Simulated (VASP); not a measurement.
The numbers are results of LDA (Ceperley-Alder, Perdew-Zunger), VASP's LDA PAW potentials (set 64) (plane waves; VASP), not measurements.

A VASP calculation is set up with these files.

### POSCAR
```
WSe2
1
    3.3166100000     0.0000000000     0.0000000000
   -1.6583050000     2.8722690000     0.0000000000
    0.0000000000     0.0000000000    13.7234530000
W Se
2 4
Direct
  0.6666670000   0.3333330000   0.7500000000
  0.3333330000   0.6666670000   0.2500000000
  0.3333330000   0.6666670000   0.8710000000
  0.6666670000   0.3333330000   0.1290000000
  0.6666670000   0.3333330000   0.3710000000
  0.3333330000   0.6666670000   0.6290000000
```

**KPOINTS**
```
K-points
0
G
  9 9 2
```

### INCAR
```
ALGO=Normal
EDIFF=1E-6
ENCUT=300
ISIF=2
ISMEAR=0
LASPH=T
LCHARG=F
LMAXMIX=6
LREAL=F
LWAVE=F
NBANDS=34
NELM=100
PREC=Accurate
SIGMA=0.01
SYSTEM=WSe2
```

POTCAR, in this order: W_sv Se (LDA.64 set). Program: vasp_std.

Output of the run:

### OUTCAR
```
 ion  position               nearest neighbor table
   1  0.667  0.333  0.750-   3 2.53   6 2.53   3 2.53   6 2.53   3 2.53   6 2.53
   2  0.333  0.667  0.250-   4 2.53   5 2.53   4 2.53   5 2.53   4 2.53   5 2.53
   3  0.333  0.667  0.871-   1 2.53   1 2.53   1 2.53
   4  0.667  0.333  0.129-   2 2.53   2 2.53   2 2.53
   5  0.667  0.333  0.371-   2 2.53   2 2.53   2 2.53
   6  0.333  0.667  0.629-   1 2.53   1 2.53   1 2.53
  LATTYP: Found a hexagonal cell.
 ALAT       =     3.3166100000
 C/A-ratio  =     4.1377952186
 Subroutine PRICEL returns:
 Original cell was already a primitive cell.
 Subroutine GETGRP returns: Found 24 space group operations
The static configuration has the point symmetry D_3d.
 The point group associated with its full space group is D_6h.
The dynamic configuration has the point symmetry D_3d.
 Subroutine INISYM returns: Found 24 space group operations
 Subroutine IBZKPT returns following result:
 Found     24 irreducible k-points:

 Following reciprocal coordinates:
            Coordinates               Weight
  0.000000  0.000000  0.000000      1.000000
  0.111111 -0.000000  0.000000      6.000000
  0.222222 -0.000000  0.000000      6.000000
...
```

**OSZICAR**
```
       N       E                     dE             d eps       ncg     rms          rms(c)
DAV:   1     0.376029561852E+03    0.37603E+03   -0.21472E+04  1856   0.988E+02
DAV:   2    -0.277406506482E+02   -0.40377E+03   -0.39010E+03  1950   0.314E+02
DAV:   3    -0.499720120742E+02   -0.22231E+02   -0.21938E+02  2024   0.732E+01
DAV:   4    -0.504424136506E+02   -0.47040E+00   -0.46750E+00  2012   0.109E+01
DAV:   5    -0.504504393561E+02   -0.80257E-02   -0.80123E-02  2006   0.144E+00    0.297E+01
DAV:   6    -0.488013668604E+02    0.16491E+01   -0.68696E+00  1796   0.165E+01    0.104E+01
DAV:   7    -0.485568779463E+02    0.24449E+00   -0.31665E+00  1728   0.849E+00    0.572E+00
DAV:   8    -0.483614606365E+02    0.19542E+00   -0.40850E-01  1852   0.424E+00    0.133E+00
DAV:   9    -0.483616931626E+02   -0.23253E-03   -0.64634E-02  1926   0.117E+00    0.792E-01
DAV:  10    -0.483599880261E+02    0.17051E-02   -0.13563E-02  1798   0.793E-01    0.201E-01
DAV:  11    -0.483598620445E+02    0.12598E-03   -0.16937E-03  1774   0.267E-01    0.150E-01
DAV:  12    -0.483598258513E+02    0.36193E-04   -0.66141E-05  1928   0.453E-02    0.102E-01
DAV:  13    -0.483598134883E+02    0.12363E-04   -0.60840E-05  1792   0.472E-02    0.456E-03
DAV:  14    -0.483598138868E+02   -0.39849E-06   -0.28410E-06  1624   0.913E-03
   1 F= -.48359814E+02 E0= -.48359814E+02  d E =-.701269E-26
```

OUTCAR:
```
------------------------ aborting loop because EDIFF is reached ----------------------------------------
  FORCE on cell =-STRESS in cart. coord.  units (eV):
  Direction    XX          YY          ZZ          XY          YZ          ZX
  --------------------------------------------------------------------------------------
  Total       -4.2340647     -4.2340661     -2.7126308      0.0000000     -0.0000000     -0.0000000
  in kB      -51.8901775    -51.8901951    -33.2443890      0.0000000     -0.0000000     -0.0000000
  external PRESSURE =     -45.6749205 kB  Pullay stress =       0.0000000 kB
  volume of cell :      130.73
      direct lattice vectors                 reciprocal lattice vectors
     3.316610000  0.000000000  0.000000000     0.301512689  0.174078403  0.000000000
    -1.658305000  2.872269000  0.000000000     0.000000000  0.348156806  0.000000000
     0.000000000  0.000000000 13.723453000     0.000000000  0.000000000  0.072867958
 POSITION                                       TOTAL-FORCE (eV/Angst)
 -----------------------------------------------------------------------------------
      1.65831      0.95742     10.29259         0.000000      0.000000     -0.000000
     -0.00000      1.91485      3.43086         0.000000     -0.000000     -0.000000
     -0.00000      1.91485     11.95313        -0.000000      0.000000     -0.184346
      1.65831      0.95742      1.77033        -0.000000     -0.000000      0.184346
      1.65831      0.95742      5.09140        -0.000000     -0.000000     -0.184346
     -0.00000      1.91485      8.63205        -0.000000      0.000000      0.184346
 -----------------------------------------------------------------------------------
    total drift:                                0.000555     -0.000320      0.000743
  FREE ENERGIE OF THE ION-ELECTRON SYSTEM (eV)
  ---------------------------------------------------
  free  energy   TOTEN  =       -48.3598138868 eV

  energy  without entropy=      -48.3598138868  energy(sigma->0) =      -48.35981389
```
(Selected blocks of OUTCAR.)

At this cut-off the stress carries a Pulay error, which pulls relaxed volumes low.

The structure comes from a computed database's WSe2 entry; how it stands against other phases isn't given here. The cell was not relaxed at this level. The run is one of a series of settings (NBANDS = 34 against the base run), some of them coarse on purpose.
